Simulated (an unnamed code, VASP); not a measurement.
# SnSe2: VASP beside the unnamed code, part 2 of 2

Aim: how closely do two programs agree when they are given the same cell, functional and k mesh? The cell is taken from a series of runs on this material, whose earlier steps may have relaxed, scaled, displaced or heated it; both programs get it as it stands.

VASP 6.6.1 and the unnamed code.

So far: The starting structure; VASP: zone-centre phonons, PBE, pair 1.

## (3) the unnamed code: zone-centre phonons, PBE, pair 1

Level of this step: the unnamed code beside VASP: Kohn-Sham DFT, plane waves, PBE (unnamed code).

The unnamed code runs on its PAW soft_1 files.

The same cell, functional, mesh and smearing now go to the unnamed code, which takes its cutoff from its data sets.

input.yaml reads:

```yaml
crystal:
  lattice:
    - [3.794194891, 0.0, 0.0]
    - [-1.8970974455, 3.2858691626, 0.0]
    - [0.0, 0.0, 30.46]
  atoms:
    - { symbol: Sn, position: [0.3333333333, 0.6666666667, 0.3282994091] }
    - { symbol: Se, position: [0.6666666667, 0.3333333333, 0.3849452767] }
    - { symbol: Se, position: [0.6666666667, 0.3333333333, 0.2716535414] }
  periodic: [true, true, false]
kpoints:
  mp_grid: { grid: [12, 12, 1] }
hamiltonian:
  xc: pbe
  pseudopotentials: { kind: paw, paw: { folder: soft_1 } }
scf:
  occupations: { method: gaussian, width: 0.1 }
output:
  eigenvalues: true
phonons:
  method: dfpt
```

On the command line:

```bash
$ dft run input.yaml --threads 4 --pin off --max-ram 16384MiB --backend cpu --events-out ev --progress --plain --runs-dir out
```

Numbers of over 12 decimals in the logs are rounded to 6 here.

Output:

```text
Warning: crystal.symmetry: narrowed to the stabiliser of the run's FFT grids — unitary ops 12 → 6. A phonons.method: dfpt run fills in the rows of the dynamical matrix that it does not solve by its symmetry operations, which is exact only for operations that map its FFT grids onto themselves: filled in by any other, the frequencies could depend on the order in which like atoms are typed, or, by more than the grids' own error, on where the crystal sits among the grids' points. Excluded: 6 operations. The run can therefore solve more perturbations, solve them on more k-points, or both, and cost more. [rest of the remark cut]
Engine: dft, aarch64-unknown-linux-gnu
Pseudopotentials: kind: paw
Pseudopotential: Sn, paw, valence charge 14, recommended cutoff 420 eV (normal), soft_1/Sn.paw
Pseudopotential: Se, paw, valence charge 16, recommended cutoff 420 eV (normal), soft_1/Se.paw
Functional definition: PBE
  parameter kappa = 0.804
  parameter beta = 0.066725
  exchange = pbe_x(kappa = kappa, mu = beta*pi^2/3)
  correlation = pbe_c(beta = beta)
Crystal: 3 atoms, lattice volume = 379.752 Å³
Basis set: ecut = 420 eV, 7445 PW (Γ), exchange–correlation on 54×54×432 points (8 copies of the dense FFT grid, shifted against one another)
Bands: 28, of which v1, the nominal top of the filled ones, is band 23 counted from 1 (22 counted from 0)
Symmetry: 12 space group operations
k-points: 43 of 144 (irreducible under 2 space group operations, time reversal used)
Non-local potential: Sn, projectors of the file, l = 0: 2, l = 1: 2, l = 2: 2, l = 3: 1
Non-local potential: Se, projectors of the file, l = 0: 2, l = 1: 2, l = 2: 3, l = 3: 1
PAW form: soft (Blöchl's): semilocal exchange-correlation on the pseudo side does not see the compensation charge
PAW one-centre angular grid: Sn, 590 points (default); XC on 64 Gauss nodes
PAW one-centre angular grid: Se, 590 points (default); XC on 64 Gauss nodes
Initial density: superposition of atomic densities (neutral atoms: chi_scale 0, normalization atom)
Initial wavefunctions: pseudopotential atomic-orbital guess
Functional: x = pbe(κ = 0.804, μ = 0.219515), c = pbe(β = 0.066725)
iter 1 solved again at ethr=2.96e-3 eV; its pass at ethr=3.10e-3 eV (dr2=1.36e0 eV) is discarded
SCF iter   1: F=—  HF=-16963.075479 eV  |F-HF|=—  |Δ(HF+E_count)|=         —  Δρ=1.40e-2  dr2=1.38e0  ethr=2.96e-3  ⟨swp⟩=1.1  Hψ=9371  notcnv=0
preconditioner: auto → Resta (q_TF=auto, 1.919 Å⁻¹)  ε∞=1.6  [insulator: Δε(μ)=0.372 eV  Ē_g=9.545 eV  σ=0.100 eV  W_gap=0.99  n_scr=24 (ndim 8)  ℏωp=7.6 eV  f_vac=0.762  D(μ)=0.01/eV (n_scr^D=0)  ε∞_Penn≈1.6  vacuum switching on, ρ_ref=6.6e-3 e/Å³]
SCF iter   2: F=—  HF=-16962.734780 eV  |F-HF|=—  |Δ(HF+E_count)|=   3.41e-1  Δρ=6.00e-3  dr2=2.14e-1  ethr=2.96e-3  ⟨swp⟩=4.1  Hψ=2260  notcnv=0
preconditioner: auto → LDOS  [insulator: Δε(μ)=0.145 eV  Ē_g=9.278 eV  σ=0.100 eV  W_gap=0.53  n_scr=24 (ndim 8)  ℏωp=7.6 eV  f_vac=0.764  D(μ)=0.78/eV (n_scr^D=4)  ε∞_Penn≈1.7  β→1.0]
SCF iter   3: F=—  HF=-16962.712105 eV  |F-HF|=—  |Δ(HF+E_count)|=   2.27e-2  Δρ=2.63e-3  dr2=8.27e-2  ethr=4.65e-4  ⟨swp⟩=4.2  Hψ=3220  notcnv=0  defer=35
SCF iter   4: F=—  HF=-16962.696391 eV  |F-HF|=—  |Δ(HF+E_count)|=   1.57e-2  Δρ=7.01e-4  dr2=4.18e-3  ethr=1.80e-4  ⟨swp⟩=3.1  Hψ=1857  notcnv=0  defer=35
SCF iter   5: F=—  HF=-16962.695794 eV  |F-HF|=—  |Δ(HF+E_count)|=   5.97e-4  Δρ=1.49e-4  dr2=5.03e-5  ethr=9.08e-6  ⟨swp⟩=3.1  Hψ=1895  notcnv=0  defer=35
SCF iter   6: F=—  HF=-16962.695819 eV  |F-HF|=—  |Δ(HF+E_count)|=   2.51e-5  Δρ=5.11e-5  dr2=7.06e-6  ethr=1.09e-7  ⟨swp⟩=3.4  Hψ=2581  notcnv=0  defer=35
SCF iter   7: F=—  HF=-16962.695828 eV  |F-HF|=—  |Δ(HF+E_count)|=   9.14e-6  Δρ=7.17e-6  dr2=1.26e-7  ethr=1.53e-8  ⟨swp⟩=3.8  Hψ=2500  notcnv=0  defer=35
SCF iter   8: F=—  HF=-16962.695869 eV  |F-HF|=—  |Δ(HF+E_count)|=   4.06e-5  Δρ=1.59e-6  dr2=6.78e-9  ethr=2.74e-10  ⟨swp⟩=3.5  Hψ=2664  notcnv=0  defer=35
SCF iter   9: F=—  HF=-16962.695869 eV  |F-HF|=—  |Δ(HF+E_count)|=   1.77e-8  Δρ=3.98e-7  dr2=5.69e-10  ethr=1.47e-11  ⟨swp⟩=2.9  Hψ=2120  notcnv=0  defer=35
SCF iter  10: F=—  HF=-16962.695869 eV  |F-HF|=—  |Δ(HF+E_count)|=  5.46e-11  Δρ=4.57e-8  dr2=1.84e-11  ethr=1.24e-12  ⟨swp⟩=3.9  Hψ=2880  notcnv=0  defer=35
SCF iter  11: F=-16962.695869 eV  HF=-16962.695869 eV  |F-HF|=3.64e-12  |Δ(HF+E_count)|=  2.00e-10  Δρ=6.47e-9  dr2=2.86e-13  ethr=1.00e-12  ⟨swp⟩=18.6  Hψ=8076  notcnv=0
SCF 1 converged in 11 iterations: F = -16962.695869 eV  dr2 = 2.86e-13
  greatest PAW one-centre occupation: 1.000 electrons in one spin orbital (limit 2), on the Se atom at site 1 (counted from 0), in its partial waves of l = 2
DFPT response loops at Γ: preconditioner auto → none (partly filled bands, converged f_vac=0.765); β = 0.50; Broyden in place of MSR1
SCF converged after 11 iterations
Free energy (F): -16962.695869 eV
Harris-Foulkes:  -16962.695869 eV  (|F-HF|=3.64e-12)
Internal energy: -16962.692433 eV  (E = F + TS)
E sigma→0 (E₀):  -16962.694151 eV
Entropy (-TS):   -0.003436 eV (-1.145 meV/atom)
Fermi energy:    -5.630714 eV
--- Per-component energies (eV) ---
  E_band       = -1503.643224
  E_kinetic    = 387.968727
  E_local      = -96599.423170  (includes V_loc(G=0)·N_el)
  E_nonlocal   = -563.622591
  E_hartree    = 48116.531295
  E_xc         = -294.273994
  E_vxc        = -258.680409  (∫ρ·V_xc dr)
  E_paw        = -8631.542356  (= ΣΔE_a)
  E_vpaw       = -702.947852  (= ΣTr[D̂ρ^β])
  E_aug_tail   = -0.000443  (compensation charges beyond the density's cutoff)
  E_ewald      = 40621.670099
  E_smearing   = -0.003436  (= −TS)
  E_closure    = 0.000000  (closes the sum)
  Σ components = -16962.695869   (vs F -16962.695869, Δ=0.00e0)
--- Band table (eV; the first three rows and the last of 43) ---
  k-point 0: bands = [... 19 lower, -6.4592, -6.4592, -5.6543, -5.6543, -5.1513, -2.1124, -1.5615, -1.5615, ... 1 higher]
  k-point 1: bands = [... 19 lower, -7.1121, -6.5941, -6.0575, -5.7092, -4.6856, -1.8724 (-1.8724°), -1.7108 (-1.7108°), -1.4129, ... 1 higher]
  k-point 2: bands = [... 19 lower, -7.4919, -6.9208, -6.6825, -5.8522, -4.3392, -2.3351, -1.0983 (-1.0982°), -1.0459, ... 1 higher]
  k-point 42: bands = [... 19 lower, -9.2137, -9.0609, -7.3834, -6.1420, -4.7240, -2.8040, -0.7210, -0.1937, ... 1 higher]
  ° read free of the cell's end (the report's vacuum.weakly_bound_levels)
--- Phonons (Γ-DFPT): 6 representative perturbations + reference, on 43 of 144 k-points (Σ response iterations 23) ---
  ASR residual: 1.077e-4 → 0.000e0 eV/Å²; symmetrization residual: 2.931e-5 eV/Å²
  The last average, over the group as it would stand without the narrowing to the FFT grids, took up to 8.049e-6 eV/Å² of the zone centre's force constants
  ASR residual per site (eV/Å²): 1.08e-4 1.50e-6 4.33e-5
  Γ frequencies (cm⁻¹): -85.33 -85.33 0.00 0.00 0.00 130.19 130.19 199.13 229.71
  non-analytic LO–TO correction: not included (Born effective charges unavailable; polar crystals: no LO–TO splitting at Γ)
```

It took 99 s on 4 threads of Arm Neoverse V1, shared host; peak memory 1.8 GiB.

## (4) Comparison

Known differences besides the potentials themselves: the unnamed code cuts the interaction across the vacuum, VASP repeats the sheet without a dipole correction; the data sets hold 46 valence electrons in the unnamed code (on its PAW soft_1 files) and 26 in VASP; the cutoff is 420 eV in the unnamed code and 500 eV in VASP. Total energies have different zeros and are not compared.

Both answers:

| quantity | unnamed code | VASP | difference |
| --- | --- | --- | --- |
| optical mode 1 to 2 (imaginary, printed as negative) (cm⁻¹) | -85.3 | -85.7 | +0.3 |
| optical mode 3 to 4 (cm⁻¹) | 130.2 | 130.6 | -0.29 % |
| optical mode 5 (cm⁻¹) | 199.1 | 199.4 | -0.15 % |
| optical mode 6 (cm⁻¹) | 229.7 | 230.1 | -0.19 % |

Modes are paired by rising frequency, not by their patterns, so a pair may set unlike modes beside each other; they are those without the splitting of longitudinal modes. Where the cell holds vacuum, a pressure given here is an average over it and none of the material.

## (5) the unnamed code: zone-centre phonons, PBE, pair 2

Second derivatives magnify differences that forces hide, and they need a tight electronic threshold.

The cell is taken from a series of runs on this material, whose earlier steps may have relaxed, scaled, displaced or heated it; both programs get it as it stands.

input.yaml, the sections that differ from step 3:

```yaml
crystal:
  lattice:
    - [3.83213684, 0.0, 0.0]
    - [-1.91606842, 3.2858691626, 0.0]
    - [0.0, 0.0, 30.46]
  atoms:
    - { symbol: Sn, position: [0.333041556, 0.666083112, 0.3282994091] }
    - { symbol: Se, position: [0.6668125553, 0.3336251107, 0.3848816432] }
    - { symbol: Se, position: [0.6668125553, 0.3336251107, 0.271717175] }
  periodic: [true, true, false]
# kpoints, hamiltonian, scf, output, phonons: as in step 3
```

Output:

```text
[...]
Crystal: 3 atoms, lattice volume = 383.549 Å³
Basis set: ecut = 420 eV, 7505 PW (Γ), exchange–correlation on 54×54×432 points (8 copies of the dense FFT grid, shifted against one another)
Bands: 28, of which v1, the nominal top of the filled ones, is band 23 counted from 1 (22 counted from 0)
Symmetry: 4 space group operations
[...]
k-point 42: bands = [... 19 lower, -9.1812, -9.0537, -7.3862, -6.1407, -4.7362, -2.7999, -0.7318, -0.2124, ... 1 higher]
  ° read free of the cell's end (the report's vacuum.weakly_bound_levels)
[...]
ASR residual: 8.517e-5 → 0.000e0 eV/Å²; symmetrization residual: 2.786e-5 eV/Å²
[...]
ASR residual per site (eV/Å²): 8.52e-5 2.75e-5 4.06e-5
  Γ frequencies (cm⁻¹): -88.10 -86.44 0.00 0.00 0.00 127.44 129.41 199.46 227.71
[...]
[key lines of the parts left out:]
SCF converged after 11 iterations
Free energy (F): -16962.693224 eV
Fermi energy:    -5.663336 eV
```

Elapsed: 2.3 min, on 4 threads of Arm Neoverse V1, shared host; peak memory 1.8 GiB.

## (6) VASP: zone-centre phonons, PBE, pair 2

The same cell, functional, mesh and smearing now go to VASP, with its own data sets.

INCAR reads:

```
SYSTEM = SnSe2
PREC = Accurate
ENCUT = 500
EDIFF = 1E-08
NELM = 120
ISMEAR = 0
SIGMA = 0.1
LREAL = .FALSE.
ALGO = Normal
GGA = PE
NBANDS = 19
LORBIT = 11
LWAVE = .FALSE.
LCHARG = .FALSE.
ISIF = 2
IBRION = 8
LASPH = .TRUE.
GGA_COMPAT = .FALSE.
NELMDL = -8
KPAR = 2
```

POSCAR reads:

```
SnSe2
1.0
    3.8321368400      0.0000000000      0.0000000000
   -1.9160684200      3.2858691626      0.0000000000
    0.0000000000      0.0000000000     30.4600000000
Sn Se
1 2
Direct
    0.3330415560      0.6660831120      0.3282994091
    0.6668125553      0.3336251107      0.3848816432
    0.6668125553      0.3336251107      0.2717171750
```

KPOINTS reads:

```
Automatic mesh
0
Gamma
12 12 1
0 0 0
```

PAW data sets: Sn_d and Se (PBE family, release 64).

On the command line:

```bash
$ mpirun -np 2 vasp_std
```

Output:

```text
[... set-up lines as in an earlier step ...]
 entering main loop
       N       E                     dE             d eps       ncg     rms          rms(c)
DAV:   1     0.175073904924E+03    0.17507E+03   -0.10204E+04  1962   0.990E+02
DAV:   2     0.958892257683E+01   -0.16548E+03   -0.16106E+03  2273   0.214E+02
DAV:   3    -0.108210039829E+02   -0.20410E+02   -0.20287E+02  2028   0.863E+01
DAV:   4    -0.114345023943E+02   -0.61350E+00   -0.61249E+00  2190   0.183E+01
[...]
DAV:  26    -0.110748214531E+02   -0.62831E-07    0.14731E-09  1622   0.581E-05    0.335E-05
DAV:  27    -0.110748214894E+02   -0.36289E-07    0.15020E-09  1474   0.453E-05    0.313E-05
DAV:  28    -0.110748214975E+02   -0.80463E-08    0.17844E-09  1437   0.252E-05
   1 F= -.11074821E+02 E0= -.11073216E+02  d E =-.321102E-02
 Linear response reoptimize wavefunctions to high precision
DAV:   1    -0.110748214996E+02   -0.21132E-08    0.18272E-09  1571   0.156E-05
DAV:   2    -0.110748214996E+02   -0.72760E-11    0.18367E-09  1123   0.712E-06
[...]
RMM:  11    -0.787976283983E-01   -0.10564E-06   -0.91432E-08  3701   0.339E-05    0.713E-06
RMM:  12    -0.787976636618E-01   -0.35264E-07    0.56731E-08  3382   0.146E-05    0.263E-06
RMM:  13    -0.787976678812E-01   -0.42194E-08    0.47239E-09  3541   0.579E-06    0.957E-07
 first order change of Fermi-energy   0.22096E-01
 force on displaced ion       2 direction 2 :   0.000   0.043  -0.021
 Linear response progress:
  Degree of freedom:   6/  6
       N       E                     dE             d eps       ncg     rms          rms(c)
RMM:   1    -0.116558227697E+00   -0.11656E+00    0.57771E-02  3588   0.143E+00
RMM:   2    -0.114099473554E+00    0.24588E-02   -0.32293E-03  2961   0.275E-01    0.947E-02
RMM:   3    -0.113903364579E+00    0.19611E-03   -0.31833E-04  3170   0.934E-02    0.474E-02
RMM:   4    -0.113843488945E+00    0.59876E-04   -0.77377E-05  3181   0.427E-02    0.281E-02
[...]
RMM:  16    -0.113861822552E+00   -0.24342E-07    0.27175E-08  3237   0.373E-05    0.340E-06
RMM:  17    -0.113861838763E+00   -0.16211E-07   -0.27548E-08  3374   0.277E-05    0.222E-06
RMM:  18    -0.113861838939E+00   -0.17610E-09   -0.20358E-09  3197   0.114E-05    0.116E-06
 first order change of Fermi-energy   0.25788E+00
 force on displaced ion       2 direction 3 :   0.000  -0.026  -9.035
 Linear response finished
```

Hardware: 2 MPI ranks of Intel Xeon Platinum 8488C (Sapphire Rapids), shared host.

Parts of OUTCAR (step 6):

```text
  Total       -0.5108320     -0.1394688      0.0385602      0.0000000      0.0000000      0.0000000
  in kB       -2.1338679     -0.5825946      0.1610754      0.0000000      0.0000000      0.0000000
  external PRESSURE =      -0.8517957 kB  Pullay stress =       0.0000000 kB

 POSITION                                       TOTAL-FORCE (eV/Angst)
 -----------------------------------------------------------------------------------
     -0.00000      2.18866     10.00000        -0.000000     -0.000115      0.000000
      1.91607      1.09625     11.72349         0.000000      0.000058      0.014824
      1.91607      1.09625      8.27651         0.000000      0.000058     -0.014824
 -----------------------------------------------------------------------------------
    total drift:                                0.000000      0.000745      0.000083

[... 2 further parts left out ...]
```

## (7) Side by side

What differs besides the data sets and the points named for the pairs above, as far as they apply: the data sets hold 46 valence electrons in the unnamed code (on its PAW soft_1 files) and 26 in VASP. Total energies have different zeros and are not compared.

The two programs side by side:

| quantity | unnamed code | VASP | difference |
| --- | --- | --- | --- |
| optical mode 1 (imaginary, printed as negative) (cm⁻¹) | -88.1 | -88.2 | +0.1 |
| optical mode 2 (imaginary, printed as negative) (cm⁻¹) | -86.4 | -86.7 | +0.2 |
| optical mode 3 (cm⁻¹) | 127.4 | 127.3 | +0.07 % |
| optical mode 4 (cm⁻¹) | 129.4 | 129.6 | -0.14 % |
| optical mode 5 (cm⁻¹) | 199.5 | 199.8 | -0.16 % |
| optical mode 6 (cm⁻¹) | 227.7 | 228.0 | -0.14 % |

Modes are paired by rising frequency, not by their patterns, so a pair may set unlike modes beside each other; they are those without the splitting of longitudinal modes. Where the cell holds vacuum, a pressure given here is an average over it and none of the material.

## (8) Outcome

| Item | Value |
| --- | --- |
| r.m.s. difference of the optical zone-centre modes, each program's sorted by frequency (zone-centre phonons, PBE, pair 1) | 0.37 cm⁻¹ |
| r.m.s. difference of the optical zone-centre modes, each program's sorted by frequency (zone-centre phonons, PBE, pair 2) | 0.22 cm⁻¹ |

What this shows: The r.m.s. difference of the optical zone-centre modes, each program's sorted by frequency is 0.37 cm⁻¹ (zone-centre phonons, PBE, pair 1). The data sets hold unlike numbers of valence electrons (46 in the unnamed code and 26 in VASP), so part of the differences may come from the potentials. Such differences can come from data sets, numerical settings and the points named under the comparisons, not from the functional's error against experiment.

[Lines on the potential files, build, host, timing and source positions are cut from VASP's logs without a mark.]

[Logs are printed without paths, hosts, clocks, repeated set-up lines and the standing remarks that a program may print on its own settings, such as how far it seeks lower states.]

[Hosts, paths, dates, database ids (printed as entryN), source tags and the programs' standing remarks are cut or masked in the printed files.]

[VASP runs that did not converge can be left out without a line of their own.]
